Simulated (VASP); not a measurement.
# BiBH2 in VASP: density of states with PBE+D3(BJ)

Aim: the density of states of BiBH2 with PBE+D3(BJ).

All numbers are computed with VASP 6.6.1; they aren't measurements. Logs are shortened: lines on timing, memory, paths and dates and some standing lists are left out, and cuts for length are marked.

**1. The slab as given**

The cell holds a slab with vacuum, 4 atoms: a = 3.898 Å, b = 3.898 Å, c = 32.000 Å, α = 90.00°, β = 90.00°, γ = 120.00°.

The cell was built by a generator and needn't be a form met in nature.

**2. Density of states, PBE+D3(BJ)**

File POSCAR:

```
BiBH2
1.0
    3.8977541878      0.0000000000      0.0000000000
   -1.9488770939      3.3755541444      0.0000000000
    0.0000000000      0.0000000000     32.0000000000
B Bi H
1 1 2
Direct
    0.3333333333      0.6666666667      0.5098563335
    0.6666666667      0.3333333333      0.4893688621
    0.3333333333      0.6666666667      0.5475231939
    0.6666666667      0.3333333333      0.4332516107
```

File INCAR.step1:

```
SYSTEM = BiBH2
PREC = Accurate
ENCUT = 520
EDIFF = 1E-6
ISMEAR = 0
SIGMA = 0.02
LREAL = .FALSE.
LASPH = .TRUE.
NELM = 100
ALGO = Fast
ISIF = 2
LWAVE = .FALSE.
LCHARG = .TRUE.
LDIPOL = .TRUE.
IDIPOL = 3
DIPOL = 0.5 0.5 0.495
GGA = PE
IVDW = 12
NBANDS = 18
```

File KPOINTS.step1:

```
regular mesh
0
G
  9 9 1
  0 0 0
```

File INCAR.step2:

```
SYSTEM = BiBH2
PREC = Accurate
ENCUT = 520
EDIFF = 1E-6
ISMEAR = -5
SIGMA = 0.02
LREAL = .FALSE.
LASPH = .TRUE.
NELM = 100
ALGO = Fast
ISIF = 2
LWAVE = .FALSE.
LCHARG = .FALSE.
LDIPOL = .TRUE.
IDIPOL = 3
DIPOL = 0.5 0.5 0.495
GGA = PE
IVDW = 12
LORBIT = 11
NEDOS = 1001
ICHARG = 11
```

File KPOINTS.step2:

```
regular mesh
0
G
  14 14 1
  0 0 0
```

Potentials or basis: VASP PAW PBE potentials, release 64 (B, Bi_d, H).

Command:

```console
$ cat potpaw_PBE.64/B/POTCAR potpaw_PBE.64/Bi_d/POTCAR potpaw_PBE.64/H/POTCAR > POTCAR
$ cp INCAR.step1 INCAR
$ cp KPOINTS.step1 KPOINTS
$ mpirun -np 1 vasp_std > vasp.out
$ cp INCAR.step2 INCAR
$ cp KPOINTS.step2 KPOINTS
$ mpirun -np 1 vasp_std > vasp.out
```

OUTCAR:

```text
SYSTEM = BiBH2
   PREC = Accurate
   ENCUT = 520
   EDIFF = 1E-6
   ISMEAR = -5
   LREAL = .FALSE.
   LASPH = .TRUE.
   NELM = 100
   ISIF = 2
   GGA = PE
   IVDW = 12
   LORBIT = 11
   ICHARG = 11
 IVDW          = 12

 ion  position               nearest neighbor table
   1  0.333  0.667  0.510-   3 1.21   2 2.34   2 2.34   2 2.34
   2  0.667  0.333  0.489-   4 1.80   1 2.34   1 2.34   1 2.34
   3  0.333  0.667  0.548-   1 1.21
   4  0.667  0.333  0.433-   2 1.80

  LATTYP: Found a hexagonal cell.
 ALAT       =     3.8977541878
 C/A-ratio  =     8.2098558447

  Lattice vectors:

 A1 = (   3.8977541878,   0.0000000000,   0.0000000000)
 A2 = (  -1.9488770939,   3.3755541444,   0.0000000000)
 A3 = (   0.0000000000,   0.0000000000,  32.0000000000)

Analysis of symmetry for initial positions (statically):
=====================================================================
 Subroutine PRICEL returns:
 Original cell was already a primitive cell.

 Routine SETGRP: Setting up the symmetry group for a
 hexagonal supercell.

 Subroutine GETGRP returns: Found  6 space group operations
 (whereof  6 operations were pure point group operations)
 out of a pool of 24 trial point group operations.

The static configuration has the point symmetry C_3v.

Analysis of symmetry for dynamics (positions and initial velocities):
=====================================================================
 Subroutine PRICEL returns:
 Original cell was already a primitive cell.

 Routine SETGRP: Setting up the symmetry group for a
 hexagonal supercell.

 Subroutine GETGRP returns: Found  6 space group operations
 (whereof  6 operations were pure point group operations)
 out of a pool of 24 trial point group operations.

The dynamic configuration has the point symmetry C_3v.

 Subroutine INISYM returns: Found  6 space group operations
 (whereof  6 operations are pure point group operations),
 and found     1 'primitive' translations

----------------------------------------------------------------------------------------

                                     Primitive cell

  volume of cell :     421.0266

  direct lattice vectors                    reciprocal lattice vectors
     3.897754188  0.000000000  0.000000000     0.256557995  0.148123828  0.000000000
    -1.948877094  3.375554144  0.000000000     0.000000000  0.296247655  0.000000000
     0.000000000  0.000000000 32.000000000     0.000000000  0.000000000  0.031250000

  length of vectors
     3.897754188  3.897754188 32.000000000     0.296247655  0.296247655  0.031250000

  position of ions in fractional coordinates (direct lattice)
     0.333333333  0.666666667  0.509856333
     0.666666667  0.333333333  0.489368862
     0.333333333  0.666666667  0.547523194
     0.666666667  0.333333333  0.433251611

  ion indices of the primitive-cell ions
   primitive index   ion index
                 1           1
                 2           2
                 3           3
                 4           4

----------------------------------------------------------------------------------------

 KPOINTS: regular mesh

Automatic generation of k-mesh.
 Grid dimensions read from file:
 generate k-points for:   14   14    1

 Generating k-lattice:

  Cartesian coordinates                     Fractional coordinates (reciprocal lattice)
     0.018325571  0.010580273  0.000000000     0.071428571  0.000000000  0.000000000
     0.000000000  0.021160547  0.000000000     0.000000000  0.071428571  0.000000000
     0.000000000  0.000000000  0.031250000     0.000000000  0.000000000  1.000000000

  Length of vectors
     0.021160547  0.021160547  0.031250000

  Shift w.r.t. Gamma in fractional coordinates (k-lattice)
     0.000000000  0.000000000  0.000000000

 TETIRR: Found    105 inequivalent tetrahedra from     1176

 Subroutine IBZKPT returns following result:
 ===========================================

 Found     24 irreducible k-points:

 Following reciprocal coordinates:
            Coordinates               Weight
  0.000000  0.000000  0.000000      1.000000
  0.071429  0.000000  0.000000      6.000000
  0.142857  0.000000  0.000000      6.000000
  0.214286  0.000000  0.000000      6.000000
  0.285714  0.000000  0.000000      6.000000
  0.357143  0.000000  0.000000      6.000000
[... 16 lines left out ...]
  0.285714  0.285714  0.000000      6.000000
  0.357143  0.285714  0.000000      6.000000
   k-points           NKPTS =     24   k-points in BZ     NKDIM =     24   number of bands    NBANDS=     14
   number of dos      NEDOS =   1001   number of ions     NIONS =      4
   total plane-waves  NPLWV = 216000
   dimension x,y,z NGX =    30 NGY =   30 NGZ =  240
   dimension x,y,z NGXF=    60 NGYF=   60 NGZF=  480
   ions per type =               1   1   2
   NGX,Y,Z   is equivalent  to a cutoff of  12.80, 12.80, 12.47 a.u.
   NGXF,Y,Z  is equivalent  to a cutoff of  25.59, 25.59, 24.94 a.u.
 SYSTEM =  BiBH2
   PREC   = accura    normal or accurate (medium, high low for compatibility)
   ISTART =      0    job   : 0-new  1-cont  2-samecut
   ICHARG =     11    charge: 1-file 2-atom 10-const
   ISPIN  =      1    spin polarized calculation?
   LNONCOLLINEAR =      F non collinear calculations
   LSORBIT =      F    spin-orbit coupling
   LASPH  =      T    aspherical Exc in radial PAW
   ENCUT  =  520.0 eV  38.22 Ry    6.18 a.u.   7.25  7.25 59.50*2*pi/ulx,y,z
   NELM   =    100;   NELMIN=  2; NELMDL=  0     # of ELM steps
   EDIFF  = 0.1E-05   stopping-criterion for ELM
   LREAL  =      F    real-space projection
   EDIFFG = 0.1E-04   stopping-criterion for IOM
   NSW    =      0    number of steps for IOM
   IBRION =     -1    ionic relax: 0-MD 1-quasi-New 2-CG
   NFREE  =      0    steps in history (QN), initial steepest desc. (CG)
   ISIF   =      2    stress and relaxation
   ISYM   =      2    0-nonsym 1-usesym 2-fastsym
   POTIM  = 0.5000    time-step for ionic-motion
   TEBEG  =    0.0;   TEEND  =   0.0 temperature during run
   PSTRESS=    0.0 pullay stress
   NELECT =      20.0000    total number of electrons
   NUPDOWN=      -1.0000    fix difference up-down
   EMIN   =  10.00;   EMAX   =-10.00  energy-range for DOS
   EFERMI =   0.00;   METHOD = LEGACY
   ISMEAR =    -5;   SIGMA  =   0.02  broadening in eV -4-tet -1-fermi 0-gaus
   EFERMI_NEDOS =   21; number of points for ismear=-14 and -15
   IALGO  =     68    algorithm
   IMIX   =      4    mixing-type and parameters
     AMIX     =   0.40;   BMIX     =  1.00
     AMIX_MAG =   1.60;   BMIX_MAG =  1.00
  volume/ion in A,a.u.               =     105.26       710.31
  Fermi-wavevector in a.u.,A,eV,Ry     =   0.592900  1.120419  4.782866  0.351531
  Thomas-Fermi vector in A             =   1.641893
   LORBIT       =     11    0 simple, 1 ext, 2 COOP (PROOUT), +10 PAW based schemes
   GGA     = PE    functional components
   LHFCALC =     F    Hartree Fock is set to
   AEXX    =    0.0000 exact exchange contribution
   IVDW    =    12    specifies the selected vdW correction
   LEPSILON=     F    determine dielectric tensor
   LRPA    =     F    only Hartree local field effects (RPA)
 non-spin polarized calculation
 RMM-DIIS sequential band-by-band and
 Fermi weights with tetrahedron method with Bloechl corrections
  energy-cutoff  :      520.00
  volume of cell :      421.03
 maximum number of plane-waves:     11376
 NGX is ok and might be reduce to    30

 number of electron      20.0000012 magnetization

 dipolmoment           0.000000      0.000000     -0.005622 electrons x Angstroem

 Free energy of the ion-electron system (eV)
  ---------------------------------------------------
  ext. energy  EPLUGINS =         0.00000000
  ---------------------------------------------------
  free energy    TOTEN  =       -15.77193869 eV

  energy without entropy =      -15.77193869  energy(sigma->0) =      -15.77193869

 E-fermi :  -3.5121     XC(G=0):  -1.6050

 val. band max:       -3.5287510906   @ k =   0.0000   0.0000   0.0000
 cond. band min:      -2.1357154911   @ k =   0.0000   0.0000   0.0000
 fundamental gap:      1.3930355995
 Fermi energy:        -3.5120812607

 k-point     1 :       0.0000    0.0000    0.0000
  band No.  band energies     occupation
      1     -25.9584      2.00000
      2     -25.8669      2.00000
      3     -25.8669      2.00000
      4     -25.8109      2.00000
      5     -25.8109      2.00000
      6     -16.0558      2.00000
      7      -9.9259      2.00000
      8      -6.0992      2.00000
      9      -3.5288      2.00000
     10      -3.5288      2.00000
     11      -2.1357      0.00000
     12       0.1292      0.00000
     13       0.5919      0.00000
     14       1.1011      0.00000

 k-point     2 :       0.0714    0.0000    0.0000
  band No.  band energies     occupation
      1     -25.9566      2.00000
      2     -25.8675      2.00000
      3     -25.8648      2.00000
      4     -25.8118      2.00000
      5     -25.8101      2.00000
      6     -16.0023      2.00000
      7      -9.9116      2.00000
      8      -6.1156      2.00000
      9      -4.1739      2.00000
     10      -3.6636      2.00000
[... 362 lines left out ...]
 k-point    24 :       0.3571    0.2857    0.0000
  band No.  band energies     occupation
      1     -25.9173      2.00000
      2     -25.8701      2.00000
      3     -25.8542      2.00000
      4     -25.8076      2.00000
      5     -25.7911      2.00000
      6     -14.1641      2.00000
      7     -10.9351      2.00000
      8      -7.2778      2.00000
      9      -6.8768      2.00000
     10      -6.6081      2.00000
     11       0.0698      0.00000
     12       0.9094      0.00000
     13       2.0411      0.00000
     14       2.2281      0.00000

------------------------ aborting loop because EDIFF is reached ----------------------------------------

 vacuum level on the upper side and lower side of the slab       (xc-potential included)        -0.045         0.031

 Edisp (eV)   -0.36675

 E8    (eV) :    -0.1604

  FORCE on cell =-STRESS in cart. coord.  units (eV):
  Direction    XX          YY          ZZ          XY          YZ          ZX
  --------------------------------------------------------------------------------------
  -------------------------------------------------------------------------------------
  Total      -0.03890    -0.03890    -0.05506     0.00000     0.00000     0.00000
  in kB      -0.14803    -0.14803    -0.20952     0.00000     0.00000     0.00000
  external pressure =       -0.17 kB  Pullay stress =        0.00 kB

 VOLUME and BASIS-vectors are now :
 -----------------------------------------------------------------------------
  energy-cutoff  :      520.00
  volume of cell :      421.03
      direct lattice vectors                 reciprocal lattice vectors
     3.897754188  0.000000000  0.000000000     0.256557995  0.148123828  0.000000000
    -1.948877094  3.375554144  0.000000000     0.000000000  0.296247655  0.000000000
     0.000000000  0.000000000 32.000000000     0.000000000  0.000000000  0.031250000

 POSITION                                       TOTAL-FORCE (eV/Angst)
 -----------------------------------------------------------------------------------
     -0.00000      2.25037     16.31540         0.000000     -0.000000     -0.016342
      1.94888      1.12518     15.65980        -0.000000      0.000000     -0.006407
     -0.00000      2.25037     17.52074         0.000000     -0.000000      0.012784
      1.94888      1.12518     13.86405         0.000000     -0.000000      0.009964
 -----------------------------------------------------------------------------------
    total drift:                               -0.003903      0.002253      0.000586

  FREE ENERGIE OF THE ION-ELECTRON SYSTEM (eV)
  ---------------------------------------------------
  free  energy   TOTEN  =       -16.1386848713 eV

  energy  without entropy=      -16.1386848713  energy(sigma->0) =      -16.13868487

 vacuum level on the upper side and lower side of the slab         1.112         1.189

 total charge

# of ion       s       p       d       tot
------------------------------------------
    1        0.675   1.129   0.000   1.803
    2        1.412   1.647   9.960  13.019
    3        0.602   0.023   0.000   0.624
    4        0.507   0.009   0.000   0.516
--------------------------------------------------
tot          3.195   2.807   9.960  15.962
```

Run time: 2.9 min. Hardware: 1 thread of AMD EPYC 9R45 (Zen 5), shared host; peak memory 0.53 GiB.

Results:

```yaml
Valence_electrons_inside_the_program's_atomic_spheres: B 1.80; Bi 13.02; H 0.62, 0.52
Dispersion_energy_per_atom: -0.092 eV
```

Levels at points of the mesh, in eV from the valence-band top:
```tsv
k point	band 8	band 9	band 10	band 11	band 12	band 13
(0.00, 0.00, 0.00)	-2.57	0.00	0.00	1.39	3.66	4.12
(0.50, 0.00, 0.00)	-3.97	-2.93	-1.80	2.21	3.52	5.03
```

States per cell in windows of 0.5 eV (zero at the valence-band top; states under -8 eV left out):
```
from (eV)  total  Bi2_p  B1_p  B1_s  H4_s  H3_s  Bi2_s
     -8.0   0.00   0.00  0.00  0.00  0.00  0.00   0.00
     -7.5   0.84   0.09  0.02  0.26  0.01  0.10   0.03
     -7.0   0.58   0.05  0.02  0.14  0.01  0.08   0.04
     -6.5   0.57   0.05  0.04  0.09  0.03  0.09   0.03
     -6.0   0.00   0.00  0.00  0.00  0.00  0.00   0.00
     -5.5   0.00   0.00  0.00  0.00  0.00  0.00   0.00
     -5.0   0.00   0.00  0.00  0.00  0.00  0.00   0.00
     -4.5   0.00   0.00  0.00  0.00  0.00  0.00   0.00
     -4.0   1.37   0.34  0.19  0.01  0.10  0.06   0.02
     -3.5   0.80   0.20  0.09  0.01  0.09  0.03   0.02
     -3.0   1.79   0.31  0.26  0.01  0.20  0.18   0.02
     -2.5   0.64   0.15  0.13  0.01  0.02  0.03   0.00
     -2.0   0.65   0.20  0.15  0.01  0.00  0.01   0.00
     -1.5   0.33   0.10  0.08  0.00  0.00  0.00   0.00
     -1.0   0.25   0.08  0.06  0.00  0.00  0.00   0.00
     -0.5   0.15   0.05  0.04  0.00  0.00  0.00   0.00
      0.0   0.00   0.00  0.00  0.00  0.00  0.00   0.00
      0.5   0.00   0.00  0.00  0.00  0.00  0.00   0.00
      1.0   0.00   0.00  0.00  0.00  0.00  0.00   0.00
      1.5   0.04   0.00  0.01  0.01  0.00  0.00   0.01
      2.0   0.47   0.02  0.07  0.05  0.00  0.00   0.05
      2.5   0.69   0.03  0.13  0.05  0.01  0.00   0.08
      3.0   0.68   0.03  0.12  0.02  0.04  0.00   0.08
      3.5   1.45   0.20  0.07  0.05  0.07  0.02   0.04
      4.0   1.12   0.07  0.08  0.03  0.02  0.01   0.01
      4.5   0.86   0.06  0.06  0.03  0.01  0.01   0.00
      5.0   1.72   0.11  0.10  0.04  0.03  0.02   0.01
      5.5   1.04   0.06  0.07  0.03  0.01  0.01   0.00
      6.0   0.22   0.01  0.01  0.00  0.00  0.00   0.00
      6.5   0.05   0.00  0.00  0.00  0.00  0.00   0.00
      7.0   0.00   0.00  0.00  0.00  0.00  0.00   0.00
      7.5   0.00   0.00  0.00  0.00  0.00  0.00   0.00
```

Caveat: spin-orbit coupling is left out, which moves the levels of the heavy elements.
